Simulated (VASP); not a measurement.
Given:

```
VN
1.0
    0.00000     2.03795     2.03795
    2.03795     0.00000     2.03795
    2.03795     2.03795     0.00000
V N
1 1
Cartesian
  0.00000   0.00000   0.00000
  2.03795   2.03795   2.03795
```

These are PBEsol GGA, VASP's PBE PAW potentials (set 64) (plane waves; VASP 6.6.1) values and carry that method's errors. Numerical set-up: 600 eV cut-off, 18×18×18 Γ-centred mesh, first-order Methfessel-Paxton smearing of 0.10 eV, potentials V_sv N.

Each row applies one change to this cell, which was relaxed at other settings and keeps the small stress of the first row; at a fixed cut-off the stress holds a Pulay part, so it need not integrate to ΔE exactly. Stress is in GPa, positive when the cell is compressed.

```json
[
 {"change": "none", "ΔE (meV/atom)": "0.0", "σxx": "-0.26", "σyy": "-0.26", "σzz": "-0.26", "largest shear component, with its sign (GPa)": "0.00"},
 {"change": "isotropic strain of +0.5 %", "ΔE (meV/atom)": "1.9", "σxx": "-5.24", "σyy": "-5.24", "σzz": "-5.24", "largest shear component, with its sign (GPa)": "0.00"},
 {"change": "isotropic strain of -0.5 %", "ΔE (meV/atom)": "2.2", "σxx": "5.06", "σyy": "5.06", "σzz": "5.06", "largest shear component, with its sign (GPa)": "0.00"},
 {"change": "isotropic strain of +1.0 %", "ΔE (meV/atom)": "7.7", "σxx": "-9.88", "σyy": "-9.88", "σzz": "-9.88", "largest shear component, with its sign (GPa)": "0.00"},
 {"change": "isotropic strain of -1.0 %", "ΔE (meV/atom)": "8.6", "σxx": "10.77", "σyy": "10.77", "σzz": "10.77", "largest shear component, with its sign (GPa)": "0.00"},
 {"change": "isotropic strain of +1.5 %", "ΔE (meV/atom)": "17.3", "σxx": "-14.17", "σyy": "-14.17", "σzz": "-14.17", "largest shear component, with its sign (GPa)": "0.00"},
 {"change": "isotropic strain of -1.5 %", "ΔE (meV/atom)": "19.6", "σxx": "16.90", "σyy": "16.90", "σzz": "16.90", "largest shear component, with its sign (GPa)": "0.00"},
 {"change": "isotropic strain of +2.0 %", "ΔE (meV/atom)": "30.3", "σxx": "-18.18", "σyy": "-18.18", "σzz": "-18.18", "largest shear component, with its sign (GPa)": "0.00"},
 {"change": "isotropic strain of -2.0 %", "ΔE (meV/atom)": "35.3", "σxx": "23.45", "σyy": "23.45", "σzz": "23.45", "largest shear component, with its sign (GPa)": "0.00"},
 {"change": "isotropic strain of +2.5 %", "ΔE (meV/atom)": "46.7", "σxx": "-21.91", "σyy": "-21.91", "σzz": "-21.91", "largest shear component, with its sign (GPa)": "0.00"},
 {"change": "isotropic strain of -2.5 %", "ΔE (meV/atom)": "56.0", "σxx": "30.46", "σyy": "30.46", "σzz": "30.46", "largest shear component, with its sign (GPa)": "0.00"},
 {"change": "isotropic strain of +3.0 %", "ΔE (meV/atom)": "66.2", "σxx": "-25.37", "σyy": "-25.37", "σzz": "-25.37", "largest shear component, with its sign (GPa)": "0.00"},
 {"change": "isotropic strain of -3.0 %", "ΔE (meV/atom)": "81.9", "σxx": "37.95", "σyy": "37.95", "σzz": "37.95", "largest shear component, with its sign (GPa)": "0.00"}
]
```

Failed runs are left out, and for metals the shear rows, which the mesh's noise covers.

The compound is VN in the rock salt structure, which distorts at low temperature. The run is not spin-polarised, so no magnetic state was tried. VASP warned that the highest band is occupied, so more bands are needed.
